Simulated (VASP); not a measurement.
A run of VASP 6.6.1:

Contents of INCAR:

```
SYSTEM = LuBe
  PREC = Accurate
  ENCUT = 520
  EDIFF = 1E-6
  ISMEAR = 0
  SIGMA = 0.1
  LREAL = .FALSE.
  LASPH = .TRUE.
  NELM = 80
  ALGO = Normal
  ISIF = 2
  LWAVE = .FALSE.
  LCHARG = .FALSE.
  GGA = PE
  NBANDS = 20
```

Contents of KPOINTS:

```
regular mesh
0
G
  6 6 6
  0 0 0
```

File POSCAR:

```
LuBe
1.0
    3.1403784600      0.0000000000      0.0000000000
    0.0000000000      3.1403784600      0.0000000000
    0.0000000000      0.0000000000      3.1403784600
Lu Be
1 1
Direct
    0.0000000000      0.0000000000      0.0000000000
    0.5000000000      0.5000000000      0.5000000000
```

Potentials or basis: VASP PAW PBE potentials, release 64 (Lu, Be).

Launch:

```bash
$ cat potpaw_PBE.64/Lu/POTCAR potpaw_PBE.64/Be/POTCAR > POTCAR
$ mpirun -np 1 vasp_std > vasp.out
```

Hardware: 1 thread of Intel(R) Xeon(R) Platinum 8488C (Sapphire Rapids), on a shared host.

Task: Estimate the wall time of this run.

Result: It took 6.8 s on 1 thread of Intel(R) Xeon(R) Platinum 8488C (Sapphire Rapids), on a shared host, peak memory 0.14 GiB. Counts: scf iterations 12, k points 20.
